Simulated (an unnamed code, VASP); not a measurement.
# Cross-check of Si5C3 between VASP and the unnamed code, part 2 of 3

One calculation is typed for both programs; each brings its own data sets. How far apart do they land? The cell is generated by rule, not measured, and may not be a known phase. The cell is taken from a series of runs on this material, whose earlier steps may have relaxed, scaled, displaced or heated it; both programs get it as it stands.

VASP 6.6.1 and the unnamed code.

So far: The starting structure; VASP: zone-centre phonons, LDA.

## 2. VASP: zone-centre phonons, LDA (continued)

Level of this step: LDA; plane waves and PAW (C, Si); invented cell (VASP).

From OUTCAR (step 2):

```text
ion  position               nearest neighbor table
   1  0.024  0.024  0.018-   3 1.56   6 1.90   7 1.94   8 1.94
   2  0.476  0.476  0.018-   3 1.56   6 1.90   7 1.94   8 1.94
   3  0.250  0.250  0.186-   1 1.56   2 1.56   4 1.96   5 1.96
   4  0.461  0.039  0.458-   3 1.96   6 2.25   7 2.34   8 2.34   5 2.80   5 2.94   5 2.94
   5  0.039  0.461  0.458-   3 1.96   6 2.25   7 2.34   8 2.34   4 2.80   4 2.94   4 2.94
   6  0.750  0.750  0.223-   1 1.90   2 1.90   4 2.25   5 2.25   7 3.00   8 3.00   7 3.00   8 3.00

  LATTYP: Found a base centered orthorhombic cell.
 ALAT       =     5.7829674718
 B/A-ratio  =     1.1452505147
 C/A-ratio  =     0.8719357221

 Subroutine GETGRP returns: Found  4 space group operations
 (whereof  2 operations were pure point group operations)

The static configuration has the point symmetry C_1h.
 The point group associated with its full space group is C_2v.

 Found     52 irreducible k-points:

   k-points           NKPTS =     52   k-points in BZ     NKDIM =     52   number of bands    NBANDS=     24

   dimension x,y,z NGX =    36 NGY =   36 NGZ =   40
   dimension x,y,z NGXF=    72 NGYF=   72 NGZF=   80

   ENCUT  =  600.0 eV  44.10 Ry    6.64 a.u.   8.78  8.78 10.07*2*pi/ulx,y,z

   NELECT =      32.0000    total number of electrons

 k-points in reciprocal lattice and weights: Automatic mesh
   0.00000000  0.00000000  0.00000000       0.005
   0.16666667  0.00000000  0.00000000       0.019
   0.33333333  0.00000000  0.00000000       0.019
   0.50000000  0.00000000  0.00000000       0.009
   0.16666667  0.16666667  0.00000000       0.009
   0.33333333  0.16666667  0.00000000       0.019
   0.50000000  0.16666667  0.00000000       0.019
  -0.33333333  0.16666667  0.00000000       0.019
  -0.16666667  0.16666667  0.00000000       0.009
[...]
-0.33333333  0.33333333  0.50000000       0.009
   0.50000000  0.50000000  0.50000000       0.005

 average (electrostatic) potential at core
       1 -50.4841       2 -50.4841       3 -51.0303       4 -82.1844       5 -82.1844
       6 -81.9673       7 -82.5498       8 -82.5498

[...]
3.06688      3.06688      1.12612        -0.000000     -0.000000      0.013791
      3.21537      0.87381      4.13379        -0.000000     -0.000000     -0.017023
      0.87381      3.21537      4.13379         0.000000     -0.000000     -0.017023
 -----------------------------------------------------------------------------------
    total drift:                               -0.000000     -0.000000     -0.000079

 Eigenvectors and eigenvalues of the dynamical matrix
 ----------------------------------------------------

   1 f  =   27.004815 THz   169.676260 2PiTHz  900.783685 cm-1   111.682893 meV
             X         Y         Z           dx          dy          dz
      0.100061  0.100061  0.089974    -0.331737   -0.331737   -0.129231
      1.944527  1.944527  0.089974    -0.331737   -0.331737    0.129231
      1.022294  1.022294  0.938222     0.505699    0.505699   -0.000000
      2.012742  0.031845  2.307630     0.006115    0.006115    0.000000
      0.031845  2.012742  2.307630     0.006115    0.006115    0.000000
      3.066882  3.066882  1.126123     0.085290    0.085290    0.000000
      3.215370  0.873805  4.133787    -0.004124    0.010149   -0.000000
      0.873805  3.215370  4.133787     0.010149   -0.004124   -0.000000

   2 f  =   24.428140 THz   153.486528 2PiTHz  814.835028 cm-1   101.026622 meV
             X         Y         Z           dx          dy          dz
      0.100061  0.100061  0.089974    -0.263775   -0.263775   -0.392504
      1.944527  1.944527  0.089974     0.263775    0.263775   -0.392504
      1.022294  1.022294  0.938222     0.000000    0.000000    0.628903
      2.012742  0.031845  2.307630    -0.046015    0.046015   -0.023177
      0.031845  2.012742  2.307630     0.046015   -0.046015   -0.023177
      3.066882  3.066882  1.126123     0.000000    0.000000    0.020761
      3.215370  0.873805  4.133787     0.000000   -0.000000    0.063552
      0.873805  3.215370  4.133787    -0.000000   -0.000000    0.063552

   3 f  =   23.534854 THz   147.873849 2PiTHz  785.038229 cm-1    97.332292 meV
             X         Y         Z           dx          dy          dz
      0.100061  0.100061  0.089974    -0.395842   -0.395842    0.345427
      1.944527  1.944527  0.089974     0.395842    0.395842    0.345427
      1.022294  1.022294  0.938222     0.000000    0.000000   -0.211487
      2.012742  0.031845  2.307630     0.025056   -0.025056    0.008782
      0.031845  2.012742  2.307630    -0.025056    0.025056    0.008782
      3.066882  3.066882  1.126123    -0.000000    0.000000   -0.294136
      3.215370  0.873805  4.133787     0.000000   -0.000000   -0.018572
      0.873805  3.215370  4.133787     0.000000    0.000000   -0.018572

   4 f  =   21.104445 THz   132.603140 2PiTHz  703.968515 cm-1    87.280933 meV
             X         Y         Z           dx          dy          dz
      0.100061  0.100061  0.089974     0.199879    0.199879   -0.514004
      1.944527  1.944527  0.089974     0.199879    0.199879    0.514004
      1.022294  1.022294  0.938222     0.189894    0.189894   -0.000000
      2.012742  0.031845  2.307630    -0.007765   -0.007765    0.000000
      0.031845  2.012742  2.307630    -0.007765   -0.007765    0.000000
      3.066882  3.066882  1.126123    -0.342083   -0.342083   -0.000000
      3.215370  0.873805  4.133787     0.020236   -0.047812   -0.000000
      0.873805  3.215370  4.133787    -0.047812    0.020236    0.000000

   5 f  =   20.604899 THz   129.464398 2PiTHz  687.305445 cm-1    85.214976 meV
             X         Y         Z           dx          dy          dz
      0.100061  0.100061  0.089974     0.405921   -0.405921   -0.000000
      1.944527  1.944527  0.089974     0.405921   -0.405921    0.000000
      1.022294  1.022294  0.938222    -0.275773    0.275773    0.000000
      2.012742  0.031845  2.307630     0.050562   -0.050562    0.012522
      0.031845  2.012742  2.307630     0.050562   -0.050562   -0.012522
      3.066882  3.066882  1.126123    -0.032081    0.032081    0.000000
      3.215370  0.873805  4.133787    -0.209050    0.210723    0.000000
      0.873805  3.215370  4.133787    -0.210723    0.209050   -0.000000

   6 f  =   18.833957 THz   118.337241 2PiTHz  628.233178 cm-1    77.890952 meV
             X         Y         Z           dx          dy          dz
      0.100061  0.100061  0.089974    -0.481609    0.481609    0.000000
      1.944527  1.944527  0.089974     0.481609   -0.481609    0.000000
      1.022294  1.022294  0.938222    -0.000000   -0.000000    0.000000
      2.012742  0.031845  2.307630     0.035248    0.035248   -0.000000
      0.031845  2.012742  2.307630    -0.035248   -0.035248   -0.000000
      3.066882  3.066882  1.126123     0.000000    0.000000    0.000000
      3.215370  0.873805  4.133787     0.000000    0.000000    0.183361
      0.873805  3.215370  4.133787     0.000000   -0.000000   -0.183361

   7 f  =   17.091653 THz   107.390023 2PiTHz  570.116176 cm-1    70.685365 meV
             X         Y         Z           dx          dy          dz
      0.100061  0.100061  0.089974    -0.103134   -0.103134   -0.364142
      1.944527  1.944527  0.089974     0.103134    0.103134   -0.364142
      1.022294  1.022294  0.938222    -0.000000    0.000000   -0.581620
      2.012742  0.031845  2.307630     0.225795   -0.225795    0.194092
      0.031845  2.012742  2.307630    -0.225795    0.225795    0.194092
      3.066882  3.066882  1.126123    -0.000000    0.000000    0.188991
      3.215370  0.873805  4.133787     0.000000   -0.000000    0.139604
      0.873805  3.215370  4.133787     0.000000   -0.000000    0.139604

   8 f  =   17.034435 THz   107.030510 2PiTHz  568.207581 cm-1    70.448730 meV
             X         Y         Z           dx          dy          dz
      0.100061  0.100061  0.089974     0.133619   -0.133619   -0.000000
      1.944527  1.944527  0.089974     0.133619   -0.133619   -0.000000
      1.022294  1.022294  0.938222     0.417717   -0.417717   -0.000000
      2.012742  0.031845  2.307630    -0.279516    0.279516    0.076573
      0.031845  2.012742  2.307630    -0.279516    0.279516   -0.076573
      3.066882  3.066882  1.126123     0.322760   -0.322760    0.000000
      3.215370  0.873805  4.133787    -0.129422    0.082207    0.000000
      0.873805  3.215370  4.133787    -0.082207    0.129422    0.000000

   9 f  =   16.077592 THz   101.018490 2PiTHz  536.290742 cm-1    66.491548 meV
             X         Y         Z           dx          dy          dz
      0.100061  0.100061  0.089974     0.123049    0.123049    0.349091
      1.944527  1.944527  0.089974     0.123049    0.123049   -0.349091
      1.022294  1.022294  0.938222     0.289360    0.289360   -0.000000
      2.012742  0.031845  2.307630    -0.001655   -0.001655   -0.000000
      0.031845  2.012742  2.307630    -0.001655   -0.001655    0.000000
      3.066882  3.066882  1.126123    -0.277683   -0.277683    0.000000
      3.215370  0.873805  4.133787    -0.338427    0.269216    0.000000
      0.873805  3.215370  4.133787     0.269216   -0.338427    0.000000

  10 f  =   15.970421 THz   100.345113 2PiTHz  532.715893 cm-1    66.048323 meV
             X         Y         Z           dx          dy          dz
      0.100061  0.100061  0.089974     0.089437   -0.089437   -0.000000
      1.944527  1.944527  0.089974     0.089437   -0.089437    0.000000
      1.022294  1.022294  0.938222     0.427699   -0.427699   -0.000000
      2.012742  0.031845  2.307630     0.089405   -0.089405   -0.256672
      0.031845  2.012742  2.307630     0.089405   -0.089405    0.256672
      3.066882  3.066882  1.126123    -0.456844    0.456844    0.000000
      3.215370  0.873805  4.133787    -0.100913    0.017842    0.000000
      0.873805  3.215370  4.133787    -0.017842    0.100913    0.000000

  11 f  =   14.491826 THz    91.054827 2PiTHz  483.395274 cm-1    59.933349 meV
             X         Y         Z           dx          dy          dz
      0.100061  0.100061  0.089974     0.043418    0.043418   -0.111084
      1.944527  1.944527  0.089974    -0.043418   -0.043418   -0.111084
      1.022294  1.022294  0.938222     0.000000    0.000000   -0.005404
      2.012742  0.031845  2.307630    -0.134561    0.134561    0.533930
    [... 145 further lines ...]
      3.215370  0.873805  4.133787     0.219300    0.564576    0.000000
      0.873805  3.215370  4.133787    -0.564576   -0.219300    0.000000

 ELASTIC MODULI CONTR FROM IONIC RELAXATION (kBar)
 Direction    XX          YY          ZZ          XY          YZ          ZX
 --------------------------------------------------------------------------------
 XX        -198.5213   -167.6757      9.5941    147.2404     -0.0000     -0.0000
 YY        -167.6757   -198.5213      9.5941    147.8936     -0.0000     -0.0000
 ZZ           9.5941      9.5941   -140.2387   -143.9349     -0.0000      0.0000
 XY         147.2404    147.8936   -143.9349   -558.8773      0.0000      0.0000
 YZ          -0.0000      0.0000      0.0000      0.0000   -762.1445    136.5515
 ZX          -0.0000      0.0000     -0.0000     -0.0000    136.5515   -766.6795
 --------------------------------------------------------------------------------
```

[end of part 2 of 3]

[Lines on the potential files, build, host, timing and source positions are cut from VASP's logs without a mark.]

[Logs are printed without paths, hosts, clocks, repeated set-up lines and the standing remarks that a program may print on its own settings, such as how far it seeks lower states.]

[Hosts, paths, dates, database ids (printed as entryN), source tags and the programs' standing remarks are cut or masked in the printed files.]

[VASP runs that did not converge can be left out without a line of their own.]
